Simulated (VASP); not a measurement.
# AlBAs2 (P-4m2) in VASP: a series of runs

AlBAs2 is run at these levels: PBE, LDA; tasks: single point.

Program: VASP 6.6.1. These are calculated values, not measurements. Logs are shortened: lines on timing, memory, paths and dates and some standing lists are left out, and cuts for length are marked.

## (1) The cell of the first run

It takes space group P-4m2 (No. 115, tetragonal). Conventional cell: a = 3.661 Å, b = 3.661 Å, c = 5.413 Å, α = 90.00°, β = 90.00°, γ = 90.00°. B (site symmetry -4m2) has 4 As at 2.16 Å within 2.9 Å. As (site symmetry 2mm) has 2 B at 2.16 Å and 2 Al at 2.40 Å within 2.9 Å. Within 3.2 Å of Al (site symmetry -4m2) lie 4 As at 2.40 Å.

## (2) Single point, PBE

Input file INCAR:

```
SYSTEM = AlBAs2
ALGO = Normal ; EDIFF = 1E-6
ENCUT = 500 ; GGA = PE
GGA_COMPAT = .FALSE. ; ISIF = 2
ISMEAR = 0 ; LASPH = .TRUE.
LCHARG = .FALSE. ; LREAL = .FALSE.
LWAVE = .FALSE. ; NBANDS = 16
NELM = 120 ; PREC = Accurate
SIGMA = 0.01
```

Input file KPOINTS:

```
k-points
0
G
  4 4 2
  0 0 0
```

Input file POSCAR:

```
AlBAs2
1.0
    3.6608835458      0.0000000000      0.0000000000
    0.0000000000      3.6608835458      0.0000000000
    0.0000000000      0.0000000000      5.4129837943
B As Al
1 2 1
Direct
    0.0000000000      0.0000000000      0.0000000000
    0.0000000000      0.5000000000      0.2128693900
    0.5000000000      0.0000000000      0.7871306100
    0.5000000000      0.5000000000      0.5000000000
```

Potentials or basis: VASP PAW PBE potentials, release 64 (B, As, Al).

On the command line:

```
$ cat potpaw_PBE.64/B/POTCAR potpaw_PBE.64/As/POTCAR potpaw_PBE.64/Al/POTCAR > POTCAR
$ mpirun -np 1 vasp_std > vasp.out
```

OUTCAR:

```text
SYSTEM = AlBAs2
   EDIFF = 1E-6
   ENCUT = 500
   GGA = PE
   ISIF = 2
   ISMEAR = 0
   LASPH = .TRUE.
   LREAL = .FALSE.
   NELM = 120
   PREC = Accurate

 ion  position               nearest neighbor table
   1  0.000  0.000  0.000-   2 2.16   3 2.16   2 2.16   3 2.16
   2  0.000  0.500  0.213-   1 2.16   1 2.16   4 2.40   4 2.40
   3  0.500  0.000  0.787-   1 2.16   1 2.16   4 2.40   4 2.40
   4  0.500  0.500  0.500-   2 2.40   3 2.40   3 2.40   2 2.40

  LATTYP: Found a simple tetragonal cell.
 ALAT       =     3.6608835458
 C/A-ratio  =     1.4786003779

  Lattice vectors:

 A1 = (   3.6608835458,   0.0000000000,   0.0000000000)
 A2 = (   0.0000000000,   3.6608835458,   0.0000000000)
 A3 = (   0.0000000000,   0.0000000000,   5.4129837943)

Analysis of symmetry for initial positions (statically):
=====================================================================
 Subroutine PRICEL returns:
 Original cell was already a primitive cell.

 Routine SETGRP: Setting up the symmetry group for a
 simple tetragonal supercell.

 Subroutine GETGRP returns: Found  8 space group operations
 (whereof  8 operations were pure point group operations)
 out of a pool of 16 trial point group operations.

The static configuration has the point symmetry D_2d.

Analysis of symmetry for dynamics (positions and initial velocities):
=====================================================================
 Subroutine PRICEL returns:
 Original cell was already a primitive cell.

 Routine SETGRP: Setting up the symmetry group for a
 simple tetragonal supercell.

 Subroutine GETGRP returns: Found  8 space group operations
 (whereof  8 operations were pure point group operations)
 out of a pool of 16 trial point group operations.

The dynamic configuration has the point symmetry D_2d.

 Subroutine INISYM returns: Found  8 space group operations
 (whereof  8 operations are pure point group operations),
 and found     1 'primitive' translations

----------------------------------------------------------------------------------------

                                     Primitive cell

  volume of cell :      72.5452

  direct lattice vectors                    reciprocal lattice vectors
     3.660883546  0.000000000  0.000000000     0.273158102  0.000000000  0.000000000
     0.000000000  3.660883546  0.000000000     0.000000000  0.273158102  0.000000000
     0.000000000  0.000000000  5.412983794     0.000000000  0.000000000  0.184740993

  length of vectors
     3.660883546  3.660883546  5.412983794     0.273158102  0.273158102  0.184740993

  position of ions in fractional coordinates (direct lattice)
     0.000000000  0.000000000  0.000000000
     0.000000000  0.500000000  0.212869390
     0.500000000  0.000000000  0.787130610
     0.500000000  0.500000000  0.500000000

  ion indices of the primitive-cell ions
   primitive index   ion index
                 1           1
                 2           2
                 3           3
                 4           4

----------------------------------------------------------------------------------------

 KPOINTS: k-points

Automatic generation of k-mesh.
 Grid dimensions read from file:
 generate k-points for:    4    4    2

 Generating k-lattice:

  Cartesian coordinates                     Fractional coordinates (reciprocal lattice)
     0.068289525  0.000000000  0.000000000     0.250000000  0.000000000  0.000000000
     0.000000000  0.068289525  0.000000000     0.000000000  0.250000000  0.000000000
     0.000000000  0.000000000  0.092370496     0.000000000  0.000000000  0.500000000

  Length of vectors
     0.068289525  0.068289525  0.092370496

  Shift w.r.t. Gamma in fractional coordinates (k-lattice)
     0.000000000  0.000000000  0.000000000

 Subroutine IBZKPT returns following result:
 ===========================================

 Found     12 irreducible k-points:

 Following reciprocal coordinates:
            Coordinates               Weight
  0.000000  0.000000  0.000000      1.000000
  0.250000  0.000000  0.000000      4.000000
  0.500000  0.000000  0.000000      2.000000
  0.250000  0.250000  0.000000      4.000000
  0.500000  0.250000  0.000000      4.000000
  0.500000  0.500000  0.000000      1.000000
  0.000000  0.000000  0.500000      1.000000
  0.250000  0.000000  0.500000      4.000000
  0.500000  0.000000  0.500000      2.000000
  0.250000  0.250000  0.500000      4.000000
  0.500000  0.250000  0.500000      4.000000
  0.500000  0.500000  0.500000      1.000000
   k-points           NKPTS =     12   k-points in BZ     NKDIM =     12   number of bands    NBANDS=     16
   number of dos      NEDOS =    301   number of ions     NIONS =      4
   total plane-waves  NPLWV =  31360
   dimension x,y,z NGX =    28 NGY =   28 NGZ =   40
   dimension x,y,z NGXF=    56 NGYF=   56 NGZF=   80
   ions per type =               1   2   1
   NGX,Y,Z   is equivalent  to a cutoff of  12.72, 12.72, 12.28 a.u.
   NGXF,Y,Z  is equivalent  to a cutoff of  25.43, 25.43, 24.57 a.u.
 SYSTEM =  AlBAs2
   PREC   = accura    normal or accurate (medium, high low for compatibility)
   ISTART =      0    job   : 0-new  1-cont  2-samecut
   ICHARG =      2    charge: 1-file 2-atom 10-const
   ISPIN  =      1    spin polarized calculation?
   LNONCOLLINEAR =      F non collinear calculations
   LSORBIT =      F    spin-orbit coupling
   LASPH  =      T    aspherical Exc in radial PAW
   ENCUT  =  500.0 eV  36.75 Ry    6.06 a.u.   6.67  6.67  9.87*2*pi/ulx,y,z
   NELM   =    120;   NELMIN=  2; NELMDL= -5     # of ELM steps
   EDIFF  = 0.1E-05   stopping-criterion for ELM
   LREAL  =      F    real-space projection
   EDIFFG = 0.1E-04   stopping-criterion for IOM
   NSW    =      0    number of steps for IOM
   IBRION =     -1    ionic relax: 0-MD 1-quasi-New 2-CG
   NFREE  =      0    steps in history (QN), initial steepest desc. (CG)
   ISIF   =      2    stress and relaxation
   ISYM   =      2    0-nonsym 1-usesym 2-fastsym
   POTIM  = 0.5000    time-step for ionic-motion
   TEBEG  =    0.0;   TEEND  =   0.0 temperature during run
   PSTRESS=    0.0 pullay stress
   NELECT =      16.0000    total number of electrons
   NUPDOWN=      -1.0000    fix difference up-down
   EMIN   =  10.00;   EMAX   =-10.00  energy-range for DOS
   EFERMI =   0.00;   METHOD = LEGACY
   ISMEAR =     0;   SIGMA  =   0.01  broadening in eV -4-tet -1-fermi 0-gaus
   EFERMI_NEDOS =   21; number of points for ismear=-14 and -15
   IALGO  =     38    algorithm
   IMIX   =      4    mixing-type and parameters
     AMIX     =   0.40;   BMIX     =  1.00
     AMIX_MAG =   1.60;   BMIX_MAG =  1.00
  volume/ion in A,a.u.               =      18.14       122.39
  Fermi-wavevector in a.u.,A,eV,Ry     =   0.989112  1.869150 13.311148  0.978342
  Thomas-Fermi vector in A             =   2.120687
   LORBIT       =      0    0 simple, 1 ext, 2 COOP (PROOUT), +10 PAW based schemes
   GGA     = PE    functional components
   LHFCALC =     F    Hartree Fock is set to
   AEXX    =    0.0000 exact exchange contribution
   IVDW    =     0    specifies the selected vdW correction
   LEPSILON=     F    determine dielectric tensor
   LRPA    =     F    only Hartree local field effects (RPA)
 non-spin polarized calculation
 Gauss-broadening in eV      SIGMA  =   0.01
  energy-cutoff  :      500.00
  volume of cell :       72.55
 maximum number of plane-waves:      1876
 NGX is ok and might be reduce to    28
   NGX = 13   NGY = 13   NGZ = 19

 number of electron      16.0000000 magnetization

 Free energy of the ion-electron system (eV)
  ---------------------------------------------------
  ext. energy  EPLUGINS =         0.00000000
  ---------------------------------------------------
  free energy    TOTEN  =       -19.78725931 eV

  energy without entropy =      -19.78725931  energy(sigma->0) =      -19.78725931

 E-fermi :   5.3407     XC(G=0):  -9.6746

 val. band max:        5.2573230409   @ k =   0.0000   0.0000   0.0000
 cond. band min:       5.9431408631   @ k =   0.5000   0.0000   0.5000
 fundamental gap:      0.6858178222
 Fermi energy:         5.3406710639

 k-point     1 :       0.0000    0.0000    0.0000
  band No.  band energies     occupation
      1      -8.5870      2.00000
      2      -5.6446      2.00000
      3      -2.0976      2.00000
      4       1.7035      2.00000
      5       1.7035      2.00000
      6       4.7895      2.00000
[... 8 lines left out ...]
     15      13.2994      0.00000
     16      14.5926      0.00000

 k-point     2 :       0.2500    0.0000    0.0000
  band No.  band energies     occupation
      1      -8.0532      2.00000
      2      -5.6564      2.00000
      3      -1.8232      2.00000
      4       0.1063      2.00000
      5       2.1147      2.00000
      6       2.2376      2.00000
[... 8 lines left out ...]
     15      13.4418      0.00000
     16      13.7539      0.00000

 k-point     3 :       0.5000    0.0000    0.0000
  band No.  band energies     occupation
      1      -6.8372      2.00000
      2      -6.4940      2.00000
      3      -1.4628      2.00000
      4       0.0437      2.00000
      5       0.5370      2.00000
      6       1.3095      2.00000
[... 8 lines left out ...]
     15      12.2672      0.00000
     16      12.5496      0.00000

 k-point     4 :       0.2500    0.2500    0.0000
  band No.  band energies     occupation
      1      -7.5301      2.00000
      2      -5.5283      2.00000
      3      -1.7856      2.00000
      4       0.4274      2.00000
      5       0.6956      2.00000
      6       1.5944      2.00000
[... 8 lines left out ...]
     15      11.5449      0.00000
     16      12.7916      0.00000
[... 96 lines left out ...]
 k-point    10 :       0.2500    0.2500    0.5000
  band No.  band energies     occupation
      1      -7.1056      2.00000
      2      -6.2168      2.00000
      3      -1.1602      2.00000
      4      -0.6014      2.00000
      5       1.0131      2.00000
      6       1.4043      2.00000
[... 8 lines left out ...]
     15      11.8802      0.00000
     16      12.5756      0.00000

 k-point    11 :       0.5000    0.2500    0.5000
  band No.  band energies     occupation
      1      -6.2513      2.00000
      2      -5.9874      2.00000
      3      -2.2888      2.00000
      4      -1.2108      2.00000
      5       0.7482      2.00000
      6       2.0287      2.00000
[... 8 lines left out ...]
     15      12.6518      0.00000
     16      13.3542      0.00000

 k-point    12 :       0.5000    0.5000    0.5000
  band No.  band energies     occupation
      1      -5.5252      2.00000
      2      -5.5252      2.00000
      3      -2.8330      2.00000
      4      -0.2131      2.00000
      5       0.6741      2.00000
      6       0.7339      2.00000
[... 8 lines left out ...]
     15      10.6523      0.00000
     16      11.1682      0.00000

------------------------ aborting loop because EDIFF is reached ----------------------------------------

  FORCE on cell =-STRESS in cart. coord.  units (eV):
  Direction    XX          YY          ZZ          XY          YZ          ZX
  --------------------------------------------------------------------------------------
  -------------------------------------------------------------------------------------
  Total        1.2249046      1.2249046      0.7706704      0.0000000      0.0000000      0.0000000
  in kB       27.0523060     27.0523060     17.0204378      0.0000000      0.0000000      0.0000000
  external PRESSURE =      23.7083499 kB  Pullay stress =       0.0000000 kB

 VOLUME and BASIS-vectors are now :
 -----------------------------------------------------------------------------
  energy-cutoff  :      500.00
  volume of cell :       72.55
      direct lattice vectors                 reciprocal lattice vectors
     3.660883546  0.000000000  0.000000000     0.273158102  0.000000000  0.000000000
     0.000000000  3.660883546  0.000000000     0.000000000  0.273158102  0.000000000
     0.000000000  0.000000000  5.412983794     0.000000000  0.000000000  0.184740993

 POSITION                                       TOTAL-FORCE (eV/Angst)
 -----------------------------------------------------------------------------------
      0.00000      0.00000      0.00000        -0.000000      0.000000     -0.000000
      0.00000      1.83044      1.15226         0.000000      0.000000     -0.173724
      1.83044      0.00000      4.26073        -0.000000      0.000000      0.173724
      1.83044      1.83044      2.70649         0.000000     -0.000000     -0.000000
 -----------------------------------------------------------------------------------
    total drift:                               -0.000000      0.000000      0.000000

  FREE ENERGIE OF THE ION-ELECTRON SYSTEM (eV)
  ---------------------------------------------------
  free  energy   TOTEN  =       -19.7872593059 eV

  energy  without entropy=      -19.7872593059  energy(sigma->0) =      -19.78725931
```

Run time: 36 s. Hardware: 1 thread of Intel Xeon 8259CL, shared host; peak memory 0.15 GiB.

What came out:

- Free energy: -19.7873 eV
- Pressure: 2.4 GPa
- Largest force: 0.174 eV/Å
- Band gap on the k mesh: 0.69 eV (least direct gap 0.72 eV)

Forces in eV/Å, atoms in the order of the input:
```
B    0.000  0.000  0.000
As   0.000  0.000 -0.174
As   0.000  0.000  0.174
Al   0.000  0.000  0.000
```

Caveat: the k points lie up to 0.58 Å⁻¹ apart; semilocal functionals underestimate gaps, and a narrow one can read as zero.

## (3) Single point, LDA

Input file INCAR:

```
SYSTEM = AlBAs2
PREC = Accurate ; ENCUT = 500
EDIFF = 1E-6 ; ISMEAR = 0
SIGMA = 0.01 ; LREAL = .FALSE.
LASPH = .TRUE. ; NELM = 120
ALGO = Normal ; ISIF = 2
LWAVE = .FALSE. ; LCHARG = .FALSE.
GGA = CA ; NBANDS = 16
GGA_COMPAT = .FALSE.
```

Input file KPOINTS:

```
Automatic mesh
0
G
  4 4 2
  0 0 0
```

POSCAR is that of step 2.

Potentials or basis: VASP PAW LDA potentials, release 64 (B, As, Al).

On the command line:

```
$ cat potpaw_LDA.64/B/POTCAR potpaw_LDA.64/As/POTCAR potpaw_LDA.64/Al/POTCAR > POTCAR
$ mpirun -np 1 vasp_std > vasp.out
```

OUTCAR:

```text
SYSTEM = AlBAs2
   PREC = Accurate
   ENCUT = 500
   EDIFF = 1E-6
   ISMEAR = 0
   LREAL = .FALSE.
   LASPH = .TRUE.
   NELM = 120
   ISIF = 2
   GGA = CA

 ion  position               nearest neighbor table
   1  0.000  0.000  0.000-   2 2.16   3 2.16   2 2.16   3 2.16
   2  0.000  0.500  0.213-   1 2.16   1 2.16   4 2.40   4 2.40
   3  0.500  0.000  0.787-   1 2.16   1 2.16   4 2.40   4 2.40
   4  0.500  0.500  0.500-   2 2.40   3 2.40   3 2.40   2 2.40

  LATTYP: Found a simple tetragonal cell.
 ALAT       =     3.6608835458
[... 413 lines left out ...]
  --------------------------------------------------------------------------------------
  -------------------------------------------------------------------------------------
  Total       -0.8797451     -0.8797451     -1.4390702      0.0000000      0.0000000      0.0000000
  in kB      -19.4293783    -19.4293783    -31.7822042      0.0000000      0.0000000      0.0000000
  external PRESSURE =     -23.5469869 kB  Pullay stress =       0.0000000 kB

 VOLUME and BASIS-vectors are now :
 -----------------------------------------------------------------------------
  energy-cutoff  :      500.00
  volume of cell :       72.55
      direct lattice vectors                 reciprocal lattice vectors
     3.660883546  0.000000000  0.000000000     0.273158102  0.000000000  0.000000000
     0.000000000  3.660883546  0.000000000     0.000000000  0.273158102  0.000000000
     0.000000000  0.000000000  5.412983794     0.000000000  0.000000000  0.184740993

 POSITION                                       TOTAL-FORCE (eV/Angst)
 -----------------------------------------------------------------------------------
      0.00000      0.00000      0.00000         0.000000      0.000000      0.000000
      0.00000      1.83044      1.15226         0.000000      0.000000     -0.198161
      1.83044      0.00000      4.26073         0.000000     -0.000000      0.198161
      1.83044      1.83044      2.70649         0.000000      0.000000      0.000000
 -----------------------------------------------------------------------------------
    total drift:                               -0.000000      0.000000      0.000000

  FREE ENERGIE OF THE ION-ELECTRON SYSTEM (eV)
  ---------------------------------------------------
  free  energy   TOTEN  =       -22.3972376501 eV

  energy  without entropy=      -22.3972376501  energy(sigma->0) =      -22.39723765
```

stdout:

```text
POSCAR found type information on POSCAR B AsAl
 POSCAR found :  3 types and       4 ions
 scaLAPACK will be used
 LDA part: xc-table for (Slater(with rela. corr.)+CA(PZ))
 , standard interpolation
 POSCAR, INCAR and KPOINTS ok, starting setup
 FFT: planning ... GRIDC
 FFT: planning ... GRID_SOFT
 FFT: planning ... GRID
 WAVECAR not read
 entering main loop
```

It took 29 s on 1 thread of Intel Xeon 8259CL, shared host; peak memory 0.13 GiB.

Results:

* Free energy: -22.3972 eV
* Pressure: -2.4 GPa
* Largest force: 0.198 eV/Å
* Band gap on the k mesh: 0.62 eV

Forces in eV/Å, atoms in the order of the input:
```
B    0.000  0.000  0.000
As   0.000  0.000 -0.198
As   0.000  0.000  0.198
Al   0.000  0.000  0.000
```

Levels at points of the mesh, in eV from the valence-band top:
```csv
k point,band 6,band 7,band 8,band 9,band 10,band 11
"(0.00, 0.00, 0.00)",-0.48,0.00,0.00,0.62,0.77,2.93
"(0.50, 0.00, 0.00)",-3.96,-2.53,-0.73,1.97,3.59,4.06
"(0.50, 0.50, 0.00)",-3.56,-3.56,-2.90,0.76,0.76,1.15
"(0.00, 0.00, 0.50)",-3.24,-1.09,-1.09,1.04,1.49,3.28
"(0.50, 0.00, 0.50)",-1.81,-1.74,-0.63,0.66,2.21,3.31
"(0.50, 0.50, 0.50)",-4.54,-4.25,-4.25,3.82,3.82,3.91
```

Caveat: the k points lie up to 0.58 Å⁻¹ apart; semilocal functionals underestimate gaps, and a narrow one can read as zero.

(Part 1 of 2 ends here.)
